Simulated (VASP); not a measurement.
Computed with revPBE GGA, VASP's PBE PAW potentials (set 64) (plane waves; VASP 6.6.1).

Input for VASP

File POSCAR:
```
TlBr
1
    4.1595990773    -0.0000000000     0.0000000000
    0.0000000000     4.1595990773    -0.0000000000
   -0.0000000000     0.0000000000     4.1595990773
Tl Br
1 1
Direct
  0.0000000000   0.0000000000   0.0000000000
  0.5000000000   0.5000000000   0.5000000000
```

INCAR:
```
SYSTEM = TlBr
PREC = Accurate
ENCUT = 520
EDIFF = 1E-6
NELM = 100
ALGO = Normal
LREAL = .FALSE.
LASPH = .TRUE.
ISMEAR = 0
SIGMA = 0.05
GGA = RE
LMAXMIX = 4
LWAVE = .FALSE.
LCHARG = .FALSE.
IBRION = 2
ISIF = 3
NSW = 60
EDIFFG = -0.01
```

### KPOINTS
```
K-points
0
gamma
6 6 6
```

POTCAR, in this order: Tl_d Br (PBE.64 set). Program: vasp_std.

The resulting files:

File OUTCAR:
```
 ion  position               nearest neighbor table
   1  0.000  0.000  0.000-
   2  0.500  0.500  0.500-
  LATTYP: Found a simple cubic cell.
 ALAT       =     4.1595990773
 Subroutine PRICEL returns:
 Original cell was already a primitive cell.
 Subroutine GETGRP returns: Found 48 space group operations
The static configuration has the point symmetry O_h .
The dynamic configuration has the point symmetry O_h .
 Subroutine INISYM returns: Found 48 space group operations
 Subroutine IBZKPT returns following result:
 Found     20 irreducible k-points:

 Following reciprocal coordinates:
            Coordinates               Weight
  0.000000  0.000000  0.000000      1.000000
  0.166667  0.000000  0.000000      6.000000
  0.333333  0.000000  0.000000      6.000000
  0.500000  0.000000  0.000000      3.000000
  0.166667  0.166667  0.000000     12.000000
  0.333333  0.166667  0.000000     24.000000
  0.500000  0.166667  0.000000     12.000000
  0.333333  0.333333  0.000000     12.000000
  0.500000  0.333333  0.000000     12.000000
  0.500000  0.500000  0.000000      3.000000
  0.166667  0.166667  0.166667      8.000000
  0.333333  0.166667  0.166667     24.000000
  0.500000  0.166667  0.166667     12.000000
  0.333333  0.333333  0.166667     24.000000
  0.500000  0.333333  0.166667     24.000000
  0.500000  0.500000  0.166667      6.000000
  0.333333  0.333333  0.333333      8.000000
  0.500000  0.333333  0.333333     12.000000
  0.500000  0.500000  0.333333      6.000000
  0.500000  0.500000  0.500000      1.000000
   k-points           NKPTS =     20   k-points in BZ     NKDIM =     20   number of bands    NBANDS=     14
   number of dos      NEDOS =    301   number of ions     NIONS =      2
   total plane-waves  NPLWV =  32768
   dimension x,y,z NGX =    32 NGY =   32 NGZ =   32
...
```

### OSZICAR
```
       N       E                     dE             d eps       ncg     rms          rms(c)
DAV:   1     0.103554153097E+03    0.10355E+03   -0.95565E+03   560   0.122E+03
DAV:   2    -0.569892434370E+00   -0.10412E+03   -0.10109E+03   692   0.248E+02
DAV:   3    -0.540050133500E+01   -0.48306E+01   -0.48199E+01   602   0.465E+01
DAV:   4    -0.543175328230E+01   -0.31252E-01   -0.31249E-01   686   0.456E+00
DAV:   5    -0.543202275671E+01   -0.26947E-03   -0.26947E-03   632   0.418E-01    0.239E+00
DAV:   6    -0.509214144269E+01    0.33988E+00   -0.58141E-01   622   0.383E+00    0.143E+00
DAV:   7    -0.505303617589E+01    0.39105E-01   -0.21557E-01   590   0.212E+00    0.816E-01
DAV:   8    -0.505706834380E+01   -0.40322E-02   -0.29288E-02   578   0.121E+00    0.154E-01
DAV:   9    -0.505700854131E+01    0.59802E-04   -0.28546E-03   656   0.285E-01    0.110E-01
DAV:  10    -0.505743515209E+01   -0.42661E-03   -0.93605E-04   566   0.172E-01    0.325E-02
DAV:  11    -0.505743812419E+01   -0.29721E-05   -0.79779E-05   614   0.646E-02    0.781E-03
DAV:  12    -0.505744125507E+01   -0.31309E-05   -0.72452E-06   596   0.178E-02    0.293E-03
DAV:  13    -0.505744180953E+01   -0.55446E-06   -0.82091E-07   550   0.612E-03
   1 F= -.50574418E+01 E0= -.50574418E+01  d E =-.505744E+01
```

### OUTCAR
```
------------------------ aborting loop because EDIFF is reached ----------------------------------------
  FORCE on cell =-STRESS in cart. coord.  units (eV):
  Direction    XX          YY          ZZ          XY          YZ          ZX
  --------------------------------------------------------------------------------------
  Total       -0.0151996     -0.0151996     -0.0151996     -0.0000000     -0.0000000      0.0000000
  in kB       -0.3383672     -0.3383672     -0.3383672     -0.0000000     -0.0000000      0.0000000
  external PRESSURE =      -0.3383672 kB  Pullay stress =       0.0000000 kB
  volume of cell :       71.97
      direct lattice vectors                 reciprocal lattice vectors
     4.159599077  0.000000000  0.000000000     0.240407785  0.000000000  0.000000000
     0.000000000  4.159599077  0.000000000     0.000000000  0.240407785  0.000000000
     0.000000000  0.000000000  4.159599077     0.000000000  0.000000000  0.240407785
  FREE ENERGIE OF THE ION-ELECTRON SYSTEM (eV)
  ---------------------------------------------------
  free  energy   TOTEN  =        -5.0574418095 eV

  energy  without entropy=       -5.0574418095  energy(sigma->0) =       -5.05744181

 reached required accuracy - stopping structural energy minimisation
```
(Selected blocks of OUTCAR.)

The compound is TlBr in the CsCl type structure. It was relaxed first, which changed the volume by +13 %. The start is the result of an earlier pass.
